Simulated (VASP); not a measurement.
Output of a VASP run:

File OSZICAR:
```
...
  12 F= -.11585458E+03 E0= -.11585458E+03  d E =-.651624E-02
       N       E                     dE             d eps       ncg     rms          rms(c)
DAV:   1    -0.115855270807E+03   -0.69721E-03   -0.25258E-01   984   0.260E+00    0.126E-01
DAV:   2    -0.115855587914E+03   -0.31711E-03   -0.51819E-03  1247   0.336E-01    0.673E-02
DAV:   3    -0.115855490152E+03    0.97763E-04   -0.23051E-04  1312   0.969E-02    0.389E-02
DAV:   4    -0.115855477998E+03    0.12153E-04   -0.24394E-04  1246   0.752E-02    0.150E-02
DAV:   5    -0.115855481212E+03   -0.32136E-05   -0.33797E-05   870   0.300E-02
  13 F= -.11585548E+03 E0= -.11585548E+03  d E =-.742126E-02
       N       E                     dE             d eps       ncg     rms          rms(c)
DAV:   1    -0.115857211604E+03   -0.17336E-02   -0.43953E-01   984   0.334E+00    0.170E-01
DAV:   2    -0.115857622925E+03   -0.41132E-03   -0.87951E-03  1294   0.425E-01    0.878E-02
DAV:   3    -0.115857468740E+03    0.15419E-03   -0.46006E-04  1246   0.111E-01    0.615E-02
DAV:   4    -0.115857447945E+03    0.20795E-04   -0.26951E-04  1230   0.716E-02    0.265E-02
DAV:   5    -0.115857452232E+03   -0.42869E-05   -0.20449E-05   900   0.278E-02
  14 F= -.11585745E+03 E0= -.11585745E+03  d E =-.197102E-02
       N       E                     dE             d eps       ncg     rms          rms(c)
DAV:   1    -0.115857471669E+03   -0.23723E-04   -0.58786E-03  1008   0.388E-01    0.208E-02
DAV:   2    -0.115857480445E+03   -0.87764E-05   -0.11590E-04  1325   0.483E-02    0.978E-03
DAV:   3    -0.115857479251E+03    0.11939E-05   -0.43760E-06   758   0.128E-02    0.624E-03
DAV:   4    -0.115857480232E+03   -0.98095E-06   -0.60106E-06   702   0.120E-02
  15 F= -.11585748E+03 E0= -.11585748E+03  d E =-.199902E-02
       N       E                     dE             d eps       ncg     rms          rms(c)
DAV:   1    -0.115857849378E+03   -0.37013E-03   -0.43401E-01   984   0.319E+00    0.166E-01
DAV:   2    -0.115858183275E+03   -0.33390E-03   -0.82208E-03  1237   0.410E-01    0.901E-02
DAV:   3    -0.115858021008E+03    0.16227E-03   -0.59245E-04  1255   0.120E-01    0.536E-02
DAV:   4    -0.115858003689E+03    0.17319E-04   -0.20191E-04  1236   0.638E-02    0.223E-02
DAV:   5    -0.115858006060E+03   -0.23707E-05   -0.27003E-05   894   0.265E-02
  16 F= -.11585801E+03 E0= -.11585801E+03  d E =-.525828E-03
       N       E                     dE             d eps       ncg     rms          rms(c)
DAV:   1    -0.115858214356E+03   -0.21067E-03   -0.55477E-02   984   0.114E+00    0.610E-02
DAV:   2    -0.115858251157E+03   -0.36801E-04   -0.10602E-03  1230   0.148E-01    0.328E-02
DAV:   3    -0.115858228994E+03    0.22163E-04   -0.78804E-05  1255   0.435E-02    0.195E-02
DAV:   4    -0.115858225841E+03    0.31528E-05   -0.22744E-05   845   0.224E-02
  17 F= -.11585823E+03 E0= -.11585823E+03  d E =-.745609E-03
       N       E                     dE             d eps       ncg     rms          rms(c)
DAV:   1    -0.115858792335E+03   -0.56334E-03   -0.13997E-01   984   0.178E+00    0.916E-02
DAV:   2    -0.115858890567E+03   -0.98232E-04   -0.24167E-03  1206   0.226E-01    0.456E-02
DAV:   3    -0.115858853983E+03    0.36585E-04   -0.14138E-04  1262   0.588E-02    0.321E-02
DAV:   4    -0.115858849910E+03    0.40720E-05   -0.41825E-05  1068   0.287E-02
  18 F= -.11585885E+03 E0= -.11585885E+03  d E =-.624070E-03
```

File OUTCAR:
```
------------------------ aborting loop because EDIFF is reached ----------------------------------------
  FORCE on cell =-STRESS in cart. coord.  units (eV):
  Direction    XX          YY          ZZ          XY          YZ          ZX
  --------------------------------------------------------------------------------------
  Total        2.9179274      4.4982110     -0.6039240      0.0000000      0.0000000      0.0000000
  in kB       11.5662991     17.8303453     -2.3938792      0.0000000      0.0000000      0.0000000
  external PRESSURE =       9.0009217 kB  Pullay stress =       0.0000000 kB
  volume of cell :      404.19
      direct lattice vectors                 reciprocal lattice vectors
     5.075765090  0.000000000  0.000000000     0.197014634  0.000000000  0.000000000
     0.000000000  3.091090986  0.000000000     0.000000000  0.323510374  0.000000000
     0.000000000  0.000000000 25.761867844     0.000000000  0.000000000  0.038817061
 POSITION                                       TOTAL-FORCE (eV/Angst)
 -----------------------------------------------------------------------------------
      0.11602      0.00000     17.09206         0.009935      0.000000      0.000319
      2.48875      1.54555     16.52668        -0.010088      0.000000     -0.015816
      0.02271      1.54555     14.64743        -0.008676      0.000000      0.020568
      2.53802      0.00000     13.78422         0.007125      0.000000     -0.004939
      0.00013      0.00000     11.97765         0.007125      0.000000      0.004939
      2.56059      1.54555     11.11444        -0.008676      0.000000     -0.020568
      5.02663      1.54555      9.23519        -0.010088      0.000000      0.015816
      2.65390      0.00000      8.66981         0.009935      0.000000     -0.000319
      1.84632      0.00000     17.25864        -0.005955      0.000000     -0.019479
      4.38602      1.54555     16.49172         0.006920      0.000000     -0.007845
      1.91923      1.54555     14.66379        -0.010870      0.000000     -0.027164
      4.44812      0.00000     13.78230         0.011609      0.000000      0.014508
      1.91024      0.00000     11.97957         0.011609      0.000000     -0.014508
      4.45711      1.54555     11.09808        -0.010870      0.000000      0.027164
      1.84813      1.54555      9.27015         0.006920      0.000000      0.007845
      4.38421      0.00000      8.50323        -0.005955      0.000000      0.019479
 -----------------------------------------------------------------------------------
    total drift:                                0.003431      0.000000      0.000006
  FREE ENERGIE OF THE ION-ELECTRON SYSTEM (eV)
  ---------------------------------------------------
  free  energy   TOTEN  =      -115.8588499105 eV

  energy  without entropy=     -115.8588499105  energy(sigma->0) =     -115.85884991

 reached required accuracy - stopping structural energy minimisation
```
(Selected blocks of OUTCAR.)

File POSCAR:
```
SiC(100) slab
1
    5.0757650900     0.0000000000     0.0000000000
    0.0000000000     3.0910909859     0.0000000000
    0.0000000000     0.0000000000    25.7618678440
Si C
8 8
Direct
  0.0000000000   0.0000000000   0.6731860000
  0.5000000000   0.5000000000   0.6385490000
  0.0000000000   0.5000000000   0.5692750000
  0.5000000000   0.0000000000   0.5346370000
  0.0000000000   0.0000000000   0.4653630000
  0.5000000000   0.5000000000   0.4307250000
  0.0000000000   0.5000000000   0.3614510000
  0.5000000000   0.0000000000   0.3268140000
  0.3750000000   0.0000000000   0.6731860000
  0.8750000000   0.5000000000   0.6385490000
  0.3750000000   0.5000000000   0.5692750000
  0.8750000000   0.0000000000   0.5346370000
  0.3750000000   0.0000000000   0.4653630000
  0.8750000000   0.5000000000   0.4307250000
  0.3750000000   0.5000000000   0.3614510000
  0.8750000000   0.0000000000   0.3268140000
```

Task: Write an INCAR and KPOINTS that could have produced this output.

Result: One answer among several that fit: the input of the run itself, PBE GGA, plane waves, VASP's PBE PAW potentials (set 64).

### INCAR
```
ALGO = Normal
DIPOL = 0.5 0.5 0.5
EDIFF = 1E-5
EDIFFG = -0.03
ENCUT = 450
GGA = PE
IBRION = 2
IDIPOL = 3
ISIF = 2
ISMEAR = 0
LASPH = T
LCHARG = F
LDIPOL = T
LREAL = F
LWAVE = T
NELM = 100
NELMIN = 4
NSW = 50
PREC = Normal
SIGMA = 0.05
SYSTEM = SiC(100) slab
```

KPOINTS:
```
Automatic mesh
0
Gamma
4 7 1
0 0 0
```

POTCAR, in this order: Si C (PBE.64 set). Program: vasp_std.

Only the atoms relax here; the cell is held fixed (ISIF = 2), so a stress remains at the end.

The cell is a thin slab with vacuum, built from SiC (wurtzite, the rare 2H polytype): (100) face.
